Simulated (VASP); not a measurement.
**LaN (zincblende): a r²SCAN single-point calculation in VASP**

INCAR

```
NELM = 120
IBRION = -1
PREC = Accurate
LWAVE = .FALSE.
NSW = 0
ALGO = Normal
METAGGA = R2SCAN
LASPH = .TRUE.
LREAL = .FALSE.
ISMEAR = 0
ISIF = 2
EDIFF = 1E-7
SIGMA = 0.01
LCHARG = .FALSE.
NBANDS = 15
ENCUT = 520
```

KPOINTS

```
KPOINTS created by Atomic Simulation Environment
0
Gamma
8 8 8
0 0 0
```

KPOINTS_OPT

```
special points
6
Reciprocal
0.0000000000 0.0000000000 0.0000000000 1
0.5000000000 0.0000000000 0.5000000000 1
0.5000000000 0.2500000000 0.7500000000 1
0.3750000000 0.3750000000 0.7500000000 1
0.5000000000 0.5000000000 0.5000000000 1
0.6250000000 0.2500000000 0.6250000000 1
```

POSCAR

```
La N
 1.0000000000000000
    -0.0000000000000000    2.8023844609347810    2.8023844609347810
     2.8023844609347810    0.0000000000000000    2.8023844609347810
     2.8023844609347810    2.8023844609347810    0.0000000000000000
 La  N
   1   1
Cartesian
  0.0000000000000000  0.0000000000000000 -0.0000000000000000
  1.4011922304673903  1.4011922304673903  1.4011922304673903
```

VASP ran with the recommended PBE PAW datasets (16 valence electrons in the cell).

Command

```
mpirun -np 1 vasp_std
```

OSZICAR

```
N       E                     dE             d eps       ncg     rms          rms(c)
DAV:   1     0.117799074714E+03    0.11780E+03   -0.61987E+03   886   0.154E+03
DAV:   2    -0.285788171121E+02   -0.14638E+03   -0.12992E+03  1118   0.237E+02
DAV:   3    -0.498282284127E+02   -0.21249E+02   -0.20407E+02  1342   0.120E+02
DAV:   4    -0.505625066728E+02   -0.73428E+00   -0.72785E+00  1450   0.203E+01
DAV:   5    -0.506058825209E+02   -0.43376E-01   -0.43362E-01  1317   0.463E+00    0.101E+01
DAV:   6    -0.415578336486E+02    0.90480E+01   -0.19897E+01  1524   0.286E+01    0.426E+00
DAV:   7    -0.418447669532E+02   -0.28693E+00   -0.10062E+00  1469   0.111E+01    0.267E+00
DAV:   8    -0.418941495559E+02   -0.49383E-01   -0.61199E-01  1644   0.701E+00    0.138E+00
DAV:   9    -0.418556733144E+02    0.38476E-01   -0.25336E-01  1494   0.368E+00    0.354E-01
DAV:  10    -0.418581016262E+02   -0.24283E-02   -0.23575E-02  1441   0.107E+00    0.251E-01
DAV:  11    -0.418563353357E+02    0.17663E-02   -0.13233E-02  1427   0.673E-01    0.633E-02
DAV:  12    -0.418562754908E+02    0.59845E-04   -0.69987E-04  1459   0.251E-01    0.246E-02
DAV:  13    -0.418562789067E+02   -0.34159E-05   -0.13738E-04  1411   0.747E-02    0.685E-03
DAV:  14    -0.418562773140E+02    0.15927E-05   -0.12196E-05  1585   0.331E-02    0.269E-03
DAV:  15    -0.418562774821E+02   -0.16809E-06   -0.81796E-07  1421   0.701E-03    0.130E-03
DAV:  16    -0.418562773958E+02    0.86277E-07   -0.54836E-08   784   0.217E-03
   1 F= -.41856277E+02 E0= -.41856277E+02  d E =-.152820E-27
       N       E                     dE             ncg
DAV:   1     0.135276244213E+04   -0.26123E+04      188
DAV:   2     0.573393313761E+03   -0.77937E+03      218
DAV:   3     0.451665941730E+03   -0.12173E+03      289
DAV:   4     0.449027410147E+03   -0.26385E+01      289
DAV:   5     0.448826479551E+03   -0.20093E+00      272
DAV:   6     0.448814822045E+03   -0.11658E-01      274
DAV:   7     0.448814172541E+03   -0.64950E-03      294
DAV:   8     0.448814153238E+03   -0.19304E-04      274
DAV:   9     0.448814151993E+03   -0.12447E-05      294
DAV:  10     0.448814151915E+03   -0.77627E-07      250
```

From OUTCAR

```
k-points           NKPTS =     29   k-points in BZ     NKDIM =     29   number of bands    NBANDS=     15

   NELECT =      16.0000    total number of electrons

   dimension x,y,z NGX =    30 NGY =   30 NGZ =   30
   dimension x,y,z NGXF=    60 NGYF=   60 NGZF=   60

  energy-cutoff  :      520.00
  volume of cell :       44.02
      direct lattice vectors                 reciprocal lattice vectors
     0.000000000  2.802384461  2.802384461    -0.178419488  0.178419488  0.178419488
     2.802384461  0.000000000  2.802384461     0.178419488 -0.178419488  0.178419488
     2.802384461  2.802384461  0.000000000     0.178419488  0.178419488 -0.178419488

 k-points in reciprocal lattice and weights: KPOINTS created by Atomic Simulation Env
   0.00000000  0.00000000  0.00000000       0.002
   0.12500000  0.00000000  0.00000000       0.016
   0.25000000  0.00000000  0.00000000       0.016
   0.37500000  0.00000000  0.00000000       0.016
   0.50000000  0.00000000  0.00000000       0.008
   0.12500000  0.12500000  0.00000000       0.012
   0.25000000  0.12500000  0.00000000       0.047
   0.37500000  0.12500000  0.00000000       0.047
   ...

 E-fermi :   6.0339

 k-point     1 :       0.0000    0.0000    0.0000
  band No.  band energies     occupation
      1     -25.9150      2.00000
      2      -8.8231      2.00000
      3      -8.8231      2.00000
      4      -8.8231      2.00000
      5      -6.4082      2.00000
      6       3.9404      2.00000
      7       3.9404      2.00000
      8       3.9404      2.00000
      9       7.4902      0.00000
     10      10.3038      0.00000
     11      10.3038      0.00000
     12      10.3038      0.00000
     13      10.9688      0.00000
     14      10.9688      0.00000
     15      10.9688      0.00000

 k-point     2 :       0.1250    0.0000    0.0000
  band No.  band energies     occupation
      1     -25.8932      2.00000
      2      -9.2330      2.00000
      3      -8.8500      2.00000
      4      -8.8500      2.00000
      5      -6.0708      2.00000
      6       3.9390      2.00000
      7       4.0464      2.00000
      8       4.0464      2.00000
      9       7.9705      0.00000
     10      10.2155      0.00000
     11      10.2155      0.00000
     12      10.2562      0.00000
     13      10.8792      0.00000
     14      10.8792      0.00000
     15      10.9711      0.00000

 k-point     3 :       0.2500    0.0000    0.0000
  band No.  band energies     occupation
      1     -25.8399      2.00000
      2      -9.9555      2.00000
      3      -8.9137      2.00000
      4      -8.9137      2.00000
      5      -5.5557      2.00000
      6       4.2257      2.00000
      7       4.2820      2.00000
      8       4.2820      2.00000
      9       8.7302      0.00000
     10      10.0954      0.00000
     11      10.0954      0.00000
     12      10.2347      0.00000
     13      10.8127      0.00000
     14      10.8127      0.00000
     15      10.9769      0.00000

 k-point     4 :       0.3750    0.0000    0.0000
  band No.  band energies     occupation
      1     -25.7857      2.00000
      2     -10.5120      2.00000
      3      -8.9759      2.00000
      4      -8.9759      2.00000
      5      -5.2480      2.00000
      6       4.4802      2.00000
      7       4.4802      2.00000
      8       4.9120      2.00000
      9       8.9233      0.00000
     10      10.1446      0.00000
     11      10.1446      0.00000
     12      10.2629      0.00000
     13      10.8113      0.00000
     14      10.8113      0.00000
     15      10.9826      0.00000

 k-point     5 :       0.5000    0.0000    0.0000
  band No.  band energies     occupation
      1     -25.7629      2.00000
      2     -10.7153      2.00000
      3      -9.0011      2.00000
      4      -9.0011      2.00000
      5      -5.1583      2.00000
      6       4.5489      2.00000
      7       4.5489      2.00000
      8       5.3650      2.00000
      9       8.8714      0.00000
     10      10.1726      0.00000
     11      10.2105      0.00000
     12      10.2105      0.00000
     13      10.8207      0.00000
     14      10.8207      0.00000
     15      10.9850      0.00000

 k-point     6 :       0.1250    0.1250    0.0000
  band No.  band energies     occupation
      1     -25.8859      2.00000
      2      -9.2913      2.00000
      3      -8.8938      2.00000
      4      -8.8938      2.00000
      5      -5.9654      2.00000
      6       3.7449      2.00000
      7       4.1855      2.00000
      8       4.1855      2.00000
      9       8.1274      0.00000
     10       9.7840      0.00000
     11      10.3857      0.00000
     12      10.3857      0.00000
     13      10.7737      0.00000
     14      10.9821      0.00000
     15      10.9821      0.00000

 k-point     7 :       0.2500    0.1250    0.0000
  band No.  band energies     occupation
      1     -25.8432      2.00000
      2      -9.8390      2.00000
      3      -8.9687      2.00000
      4      -8.9651      2.00000
      5      -5.5325      2.00000
      6       3.7769      2.00000
      7       4.4651      2.00000
      8       4.4729      2.00000
      9       8.7644      0.00000
     10       9.4674      0.00000
     11      10.3732      0.00000
     12      10.4242      0.00000
     13      10.7132      0.00000
     14      10.9113      0.00000
     15      10.9910      0.00000

 k-point     8 :       0.3750    0.1250    0.0000
  band No.  band energies     occupation
      1     -25.7891      2.00000
      2     -10.3866      2.00000
      3      -9.0714      2.00000
      4      -9.0301      2.00000
      5      -5.1724      2.00000
      6       4.1306      2.00000
      7       4.6922      2.00000
      8       4.8694      2.00000
      9       8.9628      0.00000
     10       9.6965      0.00000
     11      10.3182      0.00000
     12      10.4171      0.00000
     13      10.7446      0.00000
     14      10.8585      0.00000
     15      10.9951      0.00000

 k-point     9 :       0.5000    0.1250    0.0000
  band No.  band energies     occupation
      1     -25.7556      2.00000
      2     -10.6728      2.00000
      3      -9.1640      2.00000
      4      -9.0436      2.00000
      5      -5.0106      2.00000
      6       4.4361      2.00000
      7       4.7423      2.00000
      8       5.3121      2.00000
      9       8.8737      0.00000
     10       9.9845      0.00000
     11      10.2606      0.00000
     12      10.3282      0.00000
     13      10.7960      0.00000
     14      10.8284      0.00000
     15      10.9976      0.00000

 k-point    10 :      -0.3750    0.1250    0.0000
  band No.  band energies     occupation
      1     -25.7632      2.00000
      2     -10.6072      2.00000
      3      -9.1869      2.00000
      4      -9.0022      2.00000
      5      -5.0411      2.00000
      6       4.5267      2.00000
      7       4.6222      2.00000
      8       5.1436      2.00000
      9       8.9227      0.00000
     10      10.0686      0.00000
     11      10.1257      0.00000
     12      10.3616      0.00000
     13      10.7819      0.00000
     14      10.8319      0.00000
     15      11.0007      0.00000

 k-point    11 :      -0.2500    0.1250    0.0000
  band No.  band energies     occupation
      1     -25.8072      2.00000
      2     -10.2158      2.00000
      3      -9.1191      2.00000
      4      -8.9284      2.00000
      5      -5.2758      2.00000
      6       4.2869      2.00000
      7       4.3841      2.00000
      8       4.6567      2.00000
      9       8.9956      0.00000
     10       9.8616      0.00000
     11      10.0165      0.00000
     12      10.4822      0.00000
     13      10.7312      0.00000
     14      10.8522      0.00000
     15      11.0050      0.00000

 k-point    12 :      -0.1250    0.1250    0.0000
  band No.  band energies     occupation
      1     -25.8609      2.00000
      2      -9.6524      2.00000
      3      -8.9795      2.00000
      4      -8.8647      2.00000
      5      -5.7007      2.00000
      6       3.9484      2.00000
      7       4.1380      2.00000
      8       4.3570      2.00000
      9       8.5355      0.00000
     10       9.9412      0.00000
     11      10.0156      0.00000
     12      10.4558      0.00000
     13      10.7583      0.00000
     14      10.8805      0.00000
     15      10.9960      0.00000

 k-point    13 :       0.2500    0.2500    0.0000
  band No.  band energies     occupation
      1     -25.8150      2.00000
      2     -10.0685      2.00000
      3      -9.0587      2.00000
      4      -9.0587      2.00000
      5      -5.2894      2.00000
      6       3.5339      2.00000
      7       4.8300      2.00000
      8       4.8300      2.00000
      9       8.6533      0.00000
     10       9.3813      0.00000
     11      10.5460      0.00000
     12      10.5460      0.00000
     13      10.5926      0.00000
     14      11.0067      0.00000
     15      11.0202      0.00000

 ...

  Total       -0.0611063     -0.0611063     -0.0611063      0.0000000      0.0000000      0.0000000
  in kB       -2.2242484     -2.2242484     -2.2242484      0.0000000      0.0000000      0.0000000
  external PRESSURE =      -2.2242484 kB  Pullay stress =       0.0000000 kB

 POSITION                                       TOTAL-FORCE (eV/Angst)
 -----------------------------------------------------------------------------------
      0.00000      0.00000      0.00000        -0.000000     -0.000000      0.000000
      1.40119      1.40119      1.40119         0.000000      0.000000     -0.000000
 -----------------------------------------------------------------------------------
    total drift:                                0.000000      0.000000      0.000000

  FREE ENERGIE OF THE ION-ELECTRON SYSTEM (eV)
  ---------------------------------------------------
  free  energy   TOTEN  =       -41.8562773958 eV

  energy  without entropy=      -41.8562773958  energy(sigma->0) =      -41.85627740
```

```yaml
gap_between_bands_v_and_c: 1.53 eV
least_direct_gap: 2.51 eV
pressure: -0.2 GPa
```

Band v is the last that the valence electrons fill when counted band by band, and c is the next.

The run took about 2 min on one core of a shared host (Intel Xeon Platinum 8488C) and held 0.19 GiB at most.
